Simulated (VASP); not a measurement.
Consider the following.

```
TiN
1.0
    0.00000     2.09836     2.17145
    2.05793     0.00000     2.17145
    2.05793     2.09836     0.00000
Ti N
1 1
Direct
  0.00000   0.00000   0.00000
  0.49324   0.50676   0.50676
```

Computed with PBE GGA, VASP's PBE PAW potentials (set 64) (plane waves; VASP). Run with 520 eV cut-off, 13×13×13 Γ-centred mesh, first-order Methfessel-Paxton smearing of 0.10 eV, potentials Ti_sv N.

Task: Which forces act on the atoms, in eV/Å?

Result: 
```json
[
 {"atom": "Ti1", "Fx": "0.405", "Fy": "0.000", "Fz": "0.000"},
 {"atom": "N2", "Fx": "-0.405", "Fy": "0.000", "Fz": "0.000"}
]
```

Task: Give the stress tensor in GPa (positive for a compressed cell).

Result: 
```
21.49   0.00   0.00
 0.00   8.60   0.00
 0.00   0.00  -6.16
```
The pressure is its mean diagonal, 7.98 GPa.

The compound is TiN in the rock salt structure. The cell was not relaxed at this level, atoms are displaced from their ideal sites. The electron count is odd and the run is not spin-polarised, which forces a metal.
